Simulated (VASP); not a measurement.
Level of theory: PBEsol GGA with spin-orbit coupling, VASP's PBE PAW potentials (set 64) (plane waves; VASP).

VASP input:

### KPOINTS
```
Automatic
0
G
4 4 4
```

**INCAR**
```
ALGO = Normal
EDIFF = 1E-6
ENCUT = 300
GGA = PS
GGA_COMPAT = .FALSE.
ISIF = 2
ISMEAR = 0
LASPH = .TRUE.
LCHARG = .FALSE.
LMAXMIX = 4
LNONCOLLINEAR = .TRUE.
LORBIT = 11
LREAL = .FALSE.
LSORBIT = .TRUE.
LWAVE = .FALSE.
MAGMOM = 0.0 0.0 0.0 0.0 0.0 0.0 0.0 0.0 0.0 0.0 0.0 0.0 0.0 0.0 0.0 0.0 0.0 0.0 0.0 0.0 0.0
NELM = 100
PREC = Accurate
SIGMA = 0.1
SYSTEM = Sr(Ag2Sb)2
```

**POSCAR**
```
Sr(Ag2Sb)2
1
    2.3755950000     1.3715500000     8.4391070000
   -2.3755950000     1.3715500000     8.4391070000
    0.0000000000    -2.7431010000     8.4391070000
Sr Ag Sb
1 4 2
Direct
  0.0000000000   0.0000000000   0.0000000000
  0.8571170000   0.8571170000   0.8571170000
  0.1428830000   0.1428830000   0.1428830000
  0.5641830000   0.5641830000   0.5641830000
  0.4358170000   0.4358170000   0.4358170000
  0.7452970000   0.7452970000   0.7452970000
  0.2547030000   0.2547030000   0.2547030000
```

POTCAR, in this order: Sr_sv Ag Sb (PBE.64 set). Program: vasp_ncl.

The run wrote:

### OUTCAR
```
 ion  position               nearest neighbor table
   1  0.000  0.000  0.000-   6 3.39   7 3.39   6 3.39   6 3.39   7 3.39   7 3.39   3 3.62   2 3.62
                             5 3.78   4 3.78   5 3.78   4 3.78   5 3.78   4 3.78
   2  0.857  0.857  0.857-   6 2.83   4 2.93   4 2.93   4 2.93   3 3.00   3 3.00   3 3.00   7 3.19
                             7 3.19   7 3.19   5 3.53   5 3.53   5 3.53   1 3.62
   3  0.143  0.143  0.143-   7 2.83   5 2.93   5 2.93   5 2.93   2 3.00   2 3.00   2 3.00   6 3.19
                             6 3.19   6 3.19   4 3.53   4 3.53   4 3.53   1 3.62
   4  0.564  0.564  0.564-   7 2.81   7 2.81   7 2.81   2 2.93   2 2.93   2 2.93   5 3.25   3 3.53
                             3 3.53   3 3.53   1 3.78   1 3.78   1 3.78
   5  0.436  0.436  0.436-   6 2.81   6 2.81   6 2.81   3 2.93   3 2.93   3 2.93   4 3.25   2 3.53
                             2 3.53   2 3.53   1 3.78   1 3.78   1 3.78
   6  0.745  0.745  0.745-   5 2.81   5 2.81   5 2.81   2 2.83   3 3.19   3 3.19   3 3.19   1 3.39
                             1 3.39   1 3.39
   7  0.255  0.255  0.255-   4 2.81   4 2.81   4 2.81   3 2.83   2 3.19   2 3.19   2 3.19   1 3.39
                             1 3.39   1 3.39
  LATTYP: Found a trigonal (rhomboedric) cell.
 ALAT       =     8.8737324708
 COS(alpha) =     0.8566617367
 Subroutine PRICEL returns:
 Original cell was already a primitive cell.
 Subroutine GETGRP returns: Found 12 space group operations
The static configuration has the point symmetry D_3d.
The dynamic configuration has the point symmetry D_3d.
The overall configuration has the point symmetry D_3d.
 Subroutine INISYM returns: Found 12 space group operations
...
```

File OSZICAR:
```
       N       E                     dE             d eps       ncg     rms          rms(c)
DAV:   1     0.302371633931E+03    0.30237E+03   -0.21465E+04  1976   0.100E+03
DAV:   2    -0.105263451114E+02   -0.31290E+03   -0.29929E+03  2112   0.263E+02
DAV:   3    -0.280178877440E+02   -0.17492E+02   -0.17111E+02  2536   0.558E+01
DAV:   4    -0.286471083782E+02   -0.62922E+00   -0.62504E+00  2816   0.930E+00
DAV:   5    -0.286668613406E+02   -0.19753E-01   -0.19742E-01  2688   0.139E+00    0.276E+01
DAV:   6    -0.265932527399E+02    0.20736E+01   -0.11436E+01  2248   0.254E+01    0.165E+01
DAV:   7    -0.265983878047E+02   -0.51351E-02   -0.11009E+00  2240   0.566E+00    0.778E+00
DAV:   8    -0.265759627216E+02    0.22425E-01   -0.58736E-02  2340   0.148E+00    0.262E+00
DAV:   9    -0.265701758351E+02    0.57869E-02   -0.17402E-02  2512   0.911E-01    0.729E-01
DAV:  10    -0.265697758457E+02    0.39999E-03   -0.23050E-03  2520   0.271E-01    0.184E-01
DAV:  11    -0.265698060836E+02   -0.30238E-04   -0.12784E-04  2696   0.594E-02    0.105E-01
DAV:  12    -0.265698349376E+02   -0.28854E-04   -0.56567E-05  2832   0.304E-02    0.229E-02
DAV:  13    -0.265698387563E+02   -0.38187E-05   -0.90012E-06  2568   0.142E-02    0.126E-02
DAV:  14    -0.265698392469E+02   -0.49057E-06   -0.68840E-07  1400   0.439E-03
   1 F= -.26569839E+02 E0= -.26565725E+02  d E =-.822769E-02  mag=    -0.0000     0.0000    -0.0000
```

### OUTCAR
```
------------------------ aborting loop because EDIFF is reached ----------------------------------------
  FORCE on cell =-STRESS in cart. coord.  units (eV):
  Direction    XX          YY          ZZ          XY          YZ          ZX
  --------------------------------------------------------------------------------------
  Total       -3.3707295     -3.3707291     -2.8139369      0.0000000      0.0000001      0.0000000
  in kB      -32.7342641    -32.7342603    -27.3270686      0.0000000      0.0000011      0.0000000
  external PRESSURE =     -30.9318643 kB  Pullay stress =       0.0000000 kB
  volume of cell :      164.98
      direct lattice vectors                 reciprocal lattice vectors
     2.375595000  1.371550000  8.439107000     0.210473587  0.121516989  0.039498655
    -2.375595000  1.371550000  8.439107000    -0.210473587  0.121516989  0.039498655
     0.000000000 -2.743101000  8.439107000     0.000000000 -0.243033978  0.039498640
 POSITION                                       TOTAL-FORCE (eV/Angst)
 -----------------------------------------------------------------------------------
      0.00000      0.00000      0.00000         0.000000     -0.000000      0.000000
      0.00000     -0.00000     21.69991         0.000000      0.000000     -0.036908
      0.00000     -0.00000      3.61741         0.000000     -0.000000      0.036908
      0.00000     -0.00000     14.28360         0.000000      0.000000     -0.079246
      0.00000     -0.00000     11.03372         0.000000     -0.000000      0.079246
      0.00000     -0.00000     18.86892         0.000000      0.000000     -0.017934
      0.00000     -0.00000      6.44840         0.000000     -0.000000      0.017934
 -----------------------------------------------------------------------------------
    total drift:                                0.000000      0.000000      0.000000
  FREE ENERGIE OF THE ION-ELECTRON SYSTEM (eV)
  ---------------------------------------------------
  free  energy   TOTEN  =       -26.5698392469 eV

  energy  without entropy=      -26.5616115529  energy(sigma->0) =      -26.56572540

 total charge

# of ion       s       p       d       tot
------------------------------------------
    1        2.004   5.743   0.225   7.972
    2        0.353   0.278   9.167   9.799
    3        0.353   0.278   9.167   9.799
    4        0.395   0.308   9.142   9.845
    5        0.395   0.308   9.142   9.845
    6        1.126   1.295   0.030   2.451
    7        1.126   1.295   0.030   2.451
--------------------------------------------------
tot          5.753   9.504  36.903  52.161

 magnetization (x)

# of ion       s       p       d       tot
------------------------------------------
    1        0.000  -0.000  -0.000   0.000
    2        0.000  -0.000  -0.000  -0.000
    3        0.000  -0.000  -0.000  -0.000
    4        0.000   0.000   0.000   0.000
    5        0.000   0.000   0.000   0.000
    6       -0.000   0.000   0.000  -0.000
    7       -0.000   0.000   0.000  -0.000
--------------------------------------------------
tot         -0.000  -0.000  -0.000  -0.000

 magnetization (y)

# of ion       s       p       d       tot
------------------------------------------
    1        0.000   0.000   0.000   0.000
    2        0.000   0.000   0.000   0.000
    3        0.000   0.000   0.000   0.000
    4        0.000   0.000  -0.000  -0.000
    5        0.000   0.000  -0.000  -0.000
    6        0.000   0.000   0.000   0.000
    7        0.000   0.000   0.000   0.000
--------------------------------------------------
tot          0.000   0.000  -0.000  -0.000

 magnetization (z)

# of ion       s       p       d       tot
------------------------------------------
    1        0.000   0.000   0.000   0.000
    2        0.000   0.000   0.000   0.000
    3        0.000   0.000   0.000   0.000
    4        0.000   0.000   0.000   0.000
    5        0.000   0.000   0.000   0.000
    6        0.000   0.000   0.000   0.000
    7        0.000   0.000   0.000   0.000
--------------------------------------------------
tot          0.000   0.000   0.000   0.000

 Ion:    1  E_soc:     -0.1764380

 Ion:    2  E_soc:     -0.0504932

 Ion:    3  E_soc:     -0.0504932

 Ion:    4  E_soc:     -0.0534583

 Ion:    5  E_soc:     -0.0534583

 Ion:    6  E_soc:     -0.1260917

 Ion:    7  E_soc:     -0.1260917
```
(Selected blocks of OUTCAR.)

At this cut-off the stress carries a Pulay error, which pulls relaxed volumes low.

The structure comes from a computed database's Ag4SrSb2 entry (R-3m); how it stands against other phases isn't given here. The cell was not relaxed at this level. The k-mesh is coarse (spacing up to 0.39 per Å, 2π included), so the numbers may not be converged in it. The run is one of a series of settings (GGA_COMPAT = .FALSE., LNONCOLLINEAR = .TRUE., LSORBIT = .TRUE., MAGMOM = 0.0 0.0 0.0 0.0 0.0 0.0 0.0 0.0 0.0 0.0 0.0 0.0 0.0 0.0 0.0 0.0 0.0 0.0 0.0 0.0 0.0, program vasp_ncl against the base run), some of them coarse on purpose.
